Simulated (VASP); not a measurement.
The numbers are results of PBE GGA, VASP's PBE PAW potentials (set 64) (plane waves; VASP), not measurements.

Gaps are without spin-orbit coupling.

Task: Order these relaxed crystals by band gap, smallest first: GaP, F-43m (216); SnO, P4/nmm (129); ZnO, P6_3mc (186); ZnF2, P4_2/mnm (136).

Result: SnO, P4/nmm (129) (0.46 eV), ZnO, P6_3mc (186) (0.72 eV), GaP, F-43m (216) (1.59 eV), ZnF2, P4_2/mnm (136) (3.43 eV)
